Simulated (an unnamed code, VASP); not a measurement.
# H2S in two plane-wave programs, part 2 of 2

Aim: how closely do two programs agree when they are given the same cell, functional and k mesh?  The structure shown is the end of the VASP relaxation below.

VASP 6.6.1 and the unnamed code.

So far: The starting structure; VASP: relaxation, PBE with D3(BJ); the unnamed code: single point, PBE with D3(BJ); Differences; Looking for the cause.

## Step 6: VASP: single point, r2SCAN with rVV10

Level of this step: r2SCAN with rVV10; plane waves and PAW (S, H) (VASP).

A single point gives forces, pressure and levels at one fixed geometry, so differences don't come from the geometry; what else differs is listed under the comparison.

INCAR reads:

```
SYSTEM = H2S
PREC = Normal
ENCUT = 400
EDIFF = 1E-05
NELM = 120
ISMEAR = 0
SIGMA = 0.01
LREAL = .FALSE.
ALGO = Normal
METAGGA = R2SCAN
LUSE_VDW = .TRUE.
IVDW_NL = 2
BPARAM = 11.95
CPARAM = 0.0093
LASPH = .TRUE.
NBANDS = 10
LORBIT = 11
LWAVE = .FALSE.
LCHARG = .FALSE.
NCORE = 6
ISYM = 0
```

POSCAR reads:

```
H2S
1.0
   10.0000000000      0.0000000000      0.0000000000
    0.0000000000     12.5000000000      0.0000000000
    0.0000000000      0.0000000000     12.0000000000
S H
1 2
Direct
    0.4999999991      0.5000000078      0.5394851049
    0.5000000007      0.5774161752      0.4611074496
    0.5000000003      0.4225838170      0.4611074455
```

KPOINTS reads:

```
Automatic mesh
0
Gamma
1 1 1
0 0 0
```

Potentials, in the order of the species: S and H (PBE family, release 64).

Run with:

```bash
$ mpirun -np 6 vasp_gam
```

Numbers of over 12 decimals in the logs are rounded to 6 here.

Log:

```text
[banner, memory and clock lines left out]
running    6 mpi-ranks, on    1 nodes
[...]
|                                                                             |
|           W    W    AA    RRRRR   N    N  II  N    N   GGGG   !!!           |
|           W    W   A  A   R    R  NN   N  II  NN   N  G    G  !!!           |
|           W    W  A    A  R    R  N N  N  II  N N  N  G       !!!           |
|           W WW W  AAAAAA  RRRRR   N  N N  II  N  N N  G  GGG   !            |
|           WW  WW  A    A  R   R   N   NN  II  N   NN  G    G                |
|           W    W  A    A  R    R  N    N  II  N    N   GGGG   !!!           |
|                                                                             |
|     For optimal performance we recommend to set                             |
|       NCORE = 2 up to number-of-cores-per-socket                            |
|     NCORE specifies how many cores store one orbital (NPAR=cpu/NCORE).      |
|     This setting can greatly improve the performance of VASP for DFT.       |
[...]
DAV:  14    -0.148645696219E+02   -0.14356E-02   -0.11446E-03    20   0.296E-01    0.201E-02
Total rVV10 correction in eV:      0.3532416     8.4685601
DAV:  15    -0.148649207912E+02   -0.35117E-03   -0.15214E-04    20   0.107E-01    0.781E-03
Total rVV10 correction in eV:      0.3532257     8.4672262
DAV:  16    -0.148652004109E+02   -0.27962E-03   -0.60387E-05    20   0.777E-02    0.816E-03
Total rVV10 correction in eV:      0.3532203     8.4664916
DAV:  17    -0.148653333179E+02   -0.13291E-03   -0.29799E-05    20   0.489E-02    0.100E-02
Total rVV10 correction in eV:      0.3532052     8.4657049
DAV:  18    -0.148654587451E+02   -0.12543E-03   -0.13059E-05    28   0.374E-02    0.229E-03
Total rVV10 correction in eV:      0.3532021     8.4655826
DAV:  19    -0.148654693122E+02   -0.10567E-04   -0.87505E-07    40   0.111E-02    0.146E-03
Total rVV10 correction in eV:      0.3531972     8.4654222
DAV:  20    -0.148654971158E+02   -0.27804E-04   -0.13486E-06    20   0.146E-02    0.627E-04
Total rVV10 correction in eV:      0.3531949     8.4653276
DAV:  21    -0.148655037530E+02   -0.66371E-05   -0.81251E-07    20   0.112E-02
Total rVV10 correction in eV:      0.3531941     8.4652755
Total rVV10 correction in eV:      0.3531948     8.4652986
   1 F= -.14865504E+02 E0= -.14865504E+02  d E =-.832100E-15
```

Parts of OUTCAR (step 6):

```text
  Total       -0.1122937     -0.4274076     -0.4527025      0.0000088      0.0002509     -0.0002042
  in kB       -0.1199429     -0.4565219     -0.4835398      0.0000094      0.0002680     -0.0002181
  external PRESSURE =      -0.3533349 kB  Pullay stress =       0.0000000 kB

 POSITION                                       TOTAL-FORCE (eV/Angst)
 -----------------------------------------------------------------------------------
      5.00000      6.25000      6.47382         0.000243     -0.000031     -0.351810
      5.00000      7.21770      5.53329        -0.000110     -0.162368      0.175890
      5.00000      5.28230      5.53329        -0.000133      0.162399      0.175921
 -----------------------------------------------------------------------------------
    total drift:                               -0.000698      0.000304     -0.004192

  FREE ENERGIE OF THE ION-ELECTRON SYSTEM (eV)
  ---------------------------------------------------
  free  energy   TOTEN  =       -14.8655037530 eV

  energy  without entropy=      -14.8655037530  energy(sigma->0) =      -14.86550375

[... 2 parts as in an earlier step ...]

[... 1 further part left out ...]
[key lines of the parts left out:]
E-fermi :  -6.2986
```

The run ends at a pressure of -0.04 GPa, with forces up to 0.35 eV/Å.

## Step 7: unnamed code: single point, r2SCAN with rVV10

The same cell, functional, mesh and smearing now go to the unnamed code, which takes its cutoff from its data sets.

input.yaml reads:

```yaml
crystal:
  lattice:
    - [10.0, 0.0, 0.0]
    - [0.0, 12.5, 0.0]
    - [0.0, 0.0, 12.0]
  atoms:
    - { symbol: S, position: [0.4999999991, 0.5000000078, 0.5394851049] }
    - { symbol: H, position: [0.5000000007, 0.5774161752, 0.4611074496] }
    - { symbol: H, position: [0.5000000003, 0.422583817, 0.4611074455] }
hamiltonian:
  xc: r2scan
  pseudopotentials: { kind: paw }
  dispersion: rvv10
kpoints:
  mp_grid: { grid: [1, 1, 1] }
scf:
  occupations: { method: gaussian, width: 0.01 }
  n_extra_bands: 4
output:
  forces: true
  eigenvalues: true
```

Run with:

```bash
$ dft run input.yaml --threads 4 --pin off --max-ram 9216MiB --backend cpu --events-out ev --progress --plain --runs-dir out
```

Log:

```text
[...]
Crystal: 3 atoms, lattice volume = 1500.000 Å³
Basis set: ecut = 500 eV, 38131 PW (Γ), exchange–correlation on 360×432×400 points (64 copies of the dense FFT grid, shifted against one another)
Bands: 8, of which v1, the nominal top of the filled ones, is band 4 counted from 1 (3 counted from 0)
Symmetry: 4 space group operations
[...]
k-points: 1
[...]
SCF converged after 7 iterations
Free energy (F): -937.207100 eV
[...]
Internal energy: -937.207100 eV  (E = F + TS)
E sigma→0 (E₀):  -937.207100 eV
Fermi energy:    -3.258129 eV
[...]
--- Forces (eV/Å), atoms counted from 1 ---
  atom   1  S      0.00000000     0.00000000    -0.32347901
  atom   2  H     -0.00000000    -0.15557174     0.16175036
  atom   3  H     -0.00000000     0.15557174     0.16175036
  max |Σ_I F_I| component: 2.17e-5 eV/Å
--- Band table (eV) ---
[...]
```

Run time: 41 s. Hardware: 4 threads of Arm Neoverse V1, shared host; peak memory 5 GiB; 2.7 min of CPU time.

## Step 8: Side by side

What differs besides the data sets and the points named for the pairs above, as far as they apply: VASP keeps PBE cores, the unnamed code makes them for the functional; the cutoff is 500 eV in the unnamed code and 400 eV in VASP (PREC = Normal). Total energies have different zeros and are not compared.

The two programs side by side:

| quantity | unnamed code | VASP | difference |
| --- | --- | --- | --- |
| gap on the k mesh (eV) | 6.133 | 6.131 | +0.002 |

Forces (eV/Å; atoms numbered as in POSCAR):

| atom | unnamed code x, y, z | VASP x, y, z |
| --- | --- | --- |
| S1 | 0.000, 0.000, -0.323 | 0.000, 0.000, -0.352 |
| H2 | 0.000, -0.156, 0.162 | 0.000, -0.162, 0.176 |
| H3 | 0.000, 0.156, 0.162 | 0.000, 0.162, 0.176 |

The forces differ by 12 meV/Å r.m.s., which is 7.4 % of the r.m.s. force of 0.16 eV/Å (both taken over all components).

## Step 9: What moves the difference

The difference is large enough to ask for its cause, so further runs change the set-up of one program at a time, as the table lists.

| run | r.m.s. force difference (meV/Å) |
| --- | --- |
| as above | 12 |
| cores kept as stored, as VASP does | 7.1 |
| norm-conserving potentials (cutoff 980 eV) | 5.0 |

Wall times of the further runs, in the table's order: the unnamed code 45 s and the unnamed code 2.4 min, on 4 threads of Arm Neoverse V1, shared host.

## Step 10: What came out

| Item | Value |
| --- | --- |
| r.m.s. force difference (single point, PBE with D3(BJ)) | 37 meV/Å |
| r.m.s. force difference (single point, r2SCAN with rVV10) | 12 meV/Å |

The r.m.s. force difference is 37 meV/Å (single point, PBE with D3(BJ)), beyond the 12 meV/Å picked in this series as the mark of a large difference. For single point, PBE with D3(BJ): norm-conserving potentials (cutoff 980 eV) cuts the r.m.s. force difference from 37 to 21 meV/Å; whether that points to the cause isn't shown, since only the unnamed code's side was varied. For single point, r2SCAN with rVV10: with norm-conserving potentials (cutoff 980 eV) the r.m.s. force difference shrinks in size, from 12 to 5.0 meV/Å. 1 further run on this material is not shown. How closely two codes agree says nothing of how well the functional describes the real material.

[Lines on the potential files, build, host, timing and source positions are cut from VASP's logs without a mark.]

[Logs are printed without paths, hosts, clocks, repeated set-up lines and the standing remarks that a program may print on its own settings, such as how far it seeks lower states.]

[Hosts, paths, dates, database ids (printed as entryN), source tags and the programs' standing remarks are cut or masked in the printed files.]
